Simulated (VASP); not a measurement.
Input:

```
CELL_PARAMETERS angstrom
      1.74529    -3.02293     0.00000
      1.74529     3.02293     0.00000
      0.00000     0.00000     5.59208
ATOMIC_POSITIONS crystal
  Tl 0.33333 0.66667 0.25000
  Tl 0.66667 0.33333 0.75000
```

Calculation: PBE GGA with D3 dispersion (Becke-Johnson damping), VASP's PBE PAW potentials (set 64) (plane waves; VASP 6.6.1). Run with 520 eV cut-off, 12×12×7 Γ-centred mesh, first-order Methfessel-Paxton smearing of 0.10 eV, potentials Tl_d.

Task: The ions and cell shape at fixed volume are relaxed. What does this cell relax into?

Result: 
```
CELL_PARAMETERS angstrom
      1.77264    -3.07031     0.00000
      1.77264     3.07031     0.00000
      0.00000     0.00000     5.42085
ATOMIC_POSITIONS crystal
  Tl 0.33333 0.66667 0.25000
  Tl 0.66667 0.33333 0.75000
```
Space group P6_3/mmc (194), at a tolerance of 0.03 Å.

Task: How much energy does the relaxation gain?

Result: The energy (σ→0) changes by -4.3 meV/atom, in 3 ionic steps.

The compound is Tl in the hcp structure. This run relaxes it. Symmetry was kept, so distortions that lower it aren't found.
